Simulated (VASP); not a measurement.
**MoPt2: single point with PBE**

The system is MoPt2, a slab with vacuum.

```xyz
9
Lattice="4.0276 0.0000 0.0000 -1.7876 6.0296 0.0000 0.0000 0.0000 13.4880" Properties=species:S:1:pos:R:3 pbc="T T T"
Pt    0.1846    3.1291    0.9922
Pt    0.0044    1.2915    3.1208
Pt    2.2160    5.2089    5.1070
Pt    2.0787    0.9873    0.9659
Pt    0.2209    5.0685    2.7760
Pt    0.0663    3.1313    5.0503
Mo    2.1818    5.1301    1.0351
Mo    2.1270    3.0227    3.0175
Mo    2.0889    1.2392    4.9839
```

The cell was built by a generator and needn't be a form met in nature.

* Program: VASP 6.6.1
* Task: single point
* Functional: PBE
* Potentials or basis: VASP PAW PBE potentials, release 64 (Pt, Mo_sv)
* Cutoff: 520 eV
* k mesh: 4 × 3 × 1
* Occupations: methfessel-paxton, width 0.15 eV
* Spin: no spin polarisation
* Dipole correction: no
* Further INCAR settings: ALGO = Fast; EDIFF = 1e-07; NBANDS = 61

```json
{
 "Largest force": "2.600 eV/Å",
 "Band gap on the k mesh": "none (metal or under the smearing width)"
}
```

Forces in eV/Å, atoms in the order of the input:
```
Pt  -0.121 -0.041  0.296
Pt   0.986 -2.357 -0.484
Pt  -0.027  0.279 -1.338
Pt  -0.219  0.352  0.566
Pt  -0.442  0.835  1.679
Pt   0.142  0.089 -0.753
Mo   0.305  0.298  1.240
Mo  -0.434  0.956  0.022
Mo  -0.189 -0.412 -1.228
```

Levels at points of the mesh, in eV from the Fermi level:
```tsv
k point	band 48	band 49	band 50	band 51	band 52	band 53	band 54	band 55
(0.00, 0.00, 0.00)	-0.41	-0.41	-0.05	-0.01	0.18	0.28	0.34	0.42
(0.50, 0.00, 0.00)	-0.91	-0.81	-0.70	-0.21	0.02	0.07	0.30	0.44
```

It took 3.9 min on 1 thread of Intel(R) Xeon(R) Platinum 8559C (Emerald Rapids), with other jobs on the host, peak memory 0.42 GiB.

Caveat: the k mesh is coarse (spacing up to 0.41 Å⁻¹), so the values aren't converged. Spin-orbit coupling is left out, which matters for the levels of Pt.
